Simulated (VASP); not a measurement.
Method: PBE GGA with D3 dispersion (Becke-Johnson damping), VASP's PBE PAW potentials (set 64) (plane waves; VASP).

A VASP calculation is set up with these files.

**POSCAR**
```
Ge(100) with 4 H
1
    8.1458700000     0.0000000000     0.0000000000
    0.0000000000     8.1458700000     0.0000000000
    0.0000000000     0.0000000000    27.5352000000
Ge H
32 12
Direct
  0.0000000000   0.0000000000   0.3088038644
  0.2500000000   0.0000000000   0.3595372286
  0.2500000000   0.2456345517   0.4130840816
  0.0000000000   0.2430283663   0.4654551065
  1.0000000000   0.0000000000   0.5215644047
  0.2500000000   0.0000000000   0.5750348801
  0.2500000000   0.2653328150   0.6219585267
  1.0000000000   0.3436763722   0.6683381865
  0.0000000000   0.5000000000   0.3099113605
  0.2500000000   0.5000000000   0.3615132160
  0.2500000000   0.7543654483   0.4130840816
  0.0000000000   0.7569716337   0.4654551065
  0.0000000000   0.5000000000   0.5134831946
  0.2500000000   0.5000000000   0.5640104841
  0.2500000000   0.7346671850   0.6219585267
  1.0000000000   0.6563236278   0.6683381865
  0.5000000000   0.0000000000   0.3088038644
  0.7500000000   0.0000000000   0.3595372286
  0.7500000000   0.2456345517   0.4130840816
  0.5000000000   0.2430283663   0.4654551065
  0.5000000000   0.0000000000   0.5215644047
  0.7500000000   0.0000000000   0.5750348801
  0.7500000000   0.2653328150   0.6219585267
  0.5000000000   0.3436763722   0.6683381865
  0.5000000000   0.5000000000   0.3099113605
  0.7500000000   0.5000000000   0.3615132160
  0.7500000000   0.7543654483   0.4130840816
  0.5000000000   0.7569716337   0.4654551065
  0.5000000000   0.5000000000   0.5134831946
  0.7500000000   0.5000000000   0.5640104841
  0.7500000000   0.7346671850   0.6219585267
  0.5000000000   0.6563236278   0.6683381865
  0.0000000000   0.1508917412   0.2744305036
  1.0000000000   0.8491082588   0.2744305036
  0.0000000000   0.6507968983   0.2752733956
  0.0000000000   0.3492031017   0.2752733956
  0.5000000000   0.1508917412   0.2744305036
  0.5000000000   0.8491082588   0.2744305036
  0.5000000000   0.6507968983   0.2752733956
  0.5000000000   0.3492031017   0.2752733956
  1.0000000000   0.2783318000   0.7220668830
  0.0000000000   0.7216682000   0.7220668830
  0.5000000000   0.2783318000   0.7220668830
  0.5000000000   0.7216682000   0.7220668830
```

**INCAR**
```
SYSTEM = Ge(100) with 4 H
PREC = Normal; ENCUT = 450; LREAL = Auto
LASPH = .True.; SYMPREC = 1E-4
EDIFF = 1E-6; NELM = 100; NELMIN = 4
ALGO = Normal; LMAXMIX = 4
ISMEAR = 0; SIGMA = 0.05
GGA = PE; IVDW = 12
LWAVE = .False.; LCHARG = .False.; LORBIT = 11
LVHAR = .True.
DIPOL = 0.5 0.5 0.5
LDIPOL = .True.; IDIPOL = 3
```

KPOINTS:
```
Automatic mesh
0
Gamma
4 4 1
0 0 0
```

POTCAR, in this order: Ge H (PBE.64 set). Program: vasp_std. Read from the step before: WAVECAR.

The run wrote:

OSZICAR:
```
       N       E                     dE             d eps       ncg     rms          rms(c)
DAV:   1    -0.180190455317E+03   -0.18019E+03   -0.11584E-04  1944   0.344E-02    0.914E-03
DAV:   2    -0.180190438542E+03    0.16775E-04   -0.45425E-05  1959   0.286E-02    0.410E-03
DAV:   3    -0.180190436606E+03    0.19357E-05   -0.15546E-05  2036   0.124E-02    0.206E-03
DAV:   4    -0.180190436714E+03   -0.10739E-06   -0.42455E-06  1708   0.550E-03
   1 F= -.18801134E+03 E0= -.18801134E+03  d E =-.430181E-13
```

OUTCAR:
```
------------------------ aborting loop because EDIFF is reached ----------------------------------------
 Edisp (eV)   -7.82090
  FORCE on cell =-STRESS in cart. coord.  units (eV):
  Direction    XX          YY          ZZ          XY          YZ          ZX
  --------------------------------------------------------------------------------------
  Total      -5.73947    -2.56075    -6.30534     0.00000     0.00000     0.00000
  in kB      -5.03291    -2.24551    -5.52912     0.00000     0.00000     0.00000
  external pressure =       -4.27 kB  Pullay stress =        0.00 kB
  volume of cell :     1827.10
      direct lattice vectors                 reciprocal lattice vectors
     8.145870000  0.000000000  0.000000000     0.122761596  0.000000000  0.000000000
     0.000000000  8.145870000  0.000000000     0.000000000  0.122761596  0.000000000
     0.000000000  0.000000000 27.535200000     0.000000000  0.000000000  0.036317150
 POSITION                                       TOTAL-FORCE (eV/Angst)
 -----------------------------------------------------------------------------------
      0.00000      0.00000      8.50298        -0.000000      0.000000     -0.012308
      2.03647      0.00000      9.89993        -0.000000      0.000000      0.027657
      2.03647      2.00091     11.37435         0.000000     -0.003100      0.003136
      0.00000      1.97968     12.81640         0.000000      0.033395     -0.041336
      0.00000      0.00000     14.36138        -0.000000     -0.000000     -0.016645
      2.03647      0.00000     15.83370        -0.000000     -0.000000     -0.052528
      2.03647      2.16137     17.12575        -0.000000      0.021939     -0.011993
      0.00000      2.79954     18.40283        -0.000000      0.079561      0.010561
      0.00000      4.07294      8.53347        -0.000000      0.000000      0.082545
      2.03647      4.07294      9.95434         0.000000     -0.000000      0.104798
      2.03647      6.14496     11.37435        -0.000000      0.003100      0.003136
      0.00000      6.16619     12.81640        -0.000000     -0.033395     -0.041336
      0.00000      4.07294     14.13886        -0.000000     -0.000000      0.000748
      2.03647      4.07294     15.53014         0.000000      0.000000      0.027911
      2.03647      5.98450     17.12575        -0.000000     -0.021939     -0.011993
      0.00000      5.34633     18.40283        -0.000000     -0.079561      0.010561
      4.07294      0.00000      8.50298        -0.000000      0.000000     -0.012308
      6.10940      0.00000      9.89993        -0.000000     -0.000000      0.027657
      6.10940      2.00091     11.37435         0.000000     -0.003100      0.003136
      4.07294      1.97968     12.81640        -0.000000      0.033395     -0.041336
      4.07294      0.00000     14.36138        -0.000000     -0.000000     -0.016645
      6.10940      0.00000     15.83370        -0.000000      0.000000     -0.052528
      6.10940      2.16137     17.12575        -0.000000      0.021939     -0.011993
      4.07294      2.79954     18.40283        -0.000000      0.079561      0.010561
      4.07294      4.07294      8.53347        -0.000000      0.000000      0.082545
      6.10940      4.07294      9.95434         0.000000      0.000000      0.104798
      6.10940      6.14496     11.37435        -0.000000      0.003100      0.003136
      4.07294      6.16619     12.81640         0.000000     -0.033395     -0.041336
      4.07294      4.07294     14.13886         0.000000     -0.000000      0.000748
      6.10940      4.07294     15.53014        -0.000000      0.000000      0.027911
      6.10940      5.98450     17.12575        -0.000000     -0.021939     -0.011993
      4.07294      5.34633     18.40283        -0.000000     -0.079561      0.010561
      0.00000      1.22914      7.55650        -0.000000     -0.000818     -0.003447
      0.00000      6.91673      7.55650        -0.000000      0.000818     -0.003447
      0.00000      5.30131      7.57971        -0.000000     -0.029368      0.062573
      0.00000      2.84456      7.57971         0.000000      0.029368      0.062573
      4.07294      1.22914      7.55650        -0.000000     -0.000818     -0.003447
      4.07294      6.91673      7.55650        -0.000000      0.000818     -0.003447
      4.07294      5.30131      7.57971         0.000000     -0.029368      0.062573
      4.07294      2.84456      7.57971         0.000000      0.029368      0.062573
      0.00000      2.26725     19.88226        -0.000000      0.018951     -0.100583
      0.00000      5.87862     19.88226        -0.000000     -0.018951     -0.100583
      4.07294      2.26725     19.88226         0.000000      0.018951     -0.100583
      4.07294      5.87862     19.88226        -0.000000     -0.018951     -0.100583
 -----------------------------------------------------------------------------------
    total drift:                                0.000000      0.000000      0.158160
  FREE ENERGIE OF THE ION-ELECTRON SYSTEM (eV)
  ---------------------------------------------------
  free  energy   TOTEN  =      -188.0113412586 eV

  energy  without entropy=     -188.0113412586  energy(sigma->0) =     -188.01134126

 total charge

# of ion       s       p       d       tot
------------------------------------------
    1        1.103   1.369   0.081   2.553
    2        1.121   1.246   0.054   2.421
    3        1.129   1.209   0.054   2.393
    4        1.132   1.210   0.055   2.396
    5        1.135   1.188   0.052   2.375
    6        1.136   1.171   0.053   2.360
    7        1.127   1.216   0.054   2.397
    8        1.108   1.263   0.064   2.436
    9        1.103   1.358   0.080   2.541
   10        1.124   1.221   0.052   2.396
   11        1.129   1.209   0.054   2.393
   12        1.132   1.210   0.055   2.396
   13        1.129   1.238   0.058   2.425
   14        1.130   1.240   0.057   2.427
   15        1.127   1.216   0.054   2.397
   16        1.108   1.263   0.064   2.436
   17        1.103   1.369   0.081   2.553
   18        1.121   1.246   0.054   2.421
   19        1.129   1.209   0.054   2.393
   20        1.132   1.210   0.055   2.396
   21        1.135   1.188   0.052   2.375
   22        1.136   1.171   0.053   2.360
   23        1.127   1.216   0.054   2.397
   24        1.108   1.263   0.064   2.436
   25        1.103   1.358   0.080   2.541
   26        1.124   1.221   0.052   2.396
   27        1.129   1.209   0.054   2.393
   28        1.132   1.210   0.055   2.396
   29        1.129   1.238   0.058   2.425
   30        1.130   1.240   0.057   2.427
   31        1.127   1.216   0.054   2.397
   32        1.108   1.263   0.064   2.436
   33        0.538   0.014   0.000   0.551
   34        0.538   0.014   0.000   0.551
   35        0.536   0.014   0.000   0.549
   36        0.536   0.014   0.000   0.549
   37        0.538   0.014   0.000   0.551
   38        0.538   0.014   0.000   0.551
   39        0.536   0.014   0.000   0.549
...
```
(Selected blocks of OUTCAR.)

This is a static run: its electronic loop converged and the atoms were not moved. Forces of up to 0.105 eV/Å remain, so the slab is not fully relaxed.

The cell is a thin slab with vacuum, built from Ge (diamond). The 4 H of its name sit on the dimers of the top face; the other 8 H saturate the bottom face.
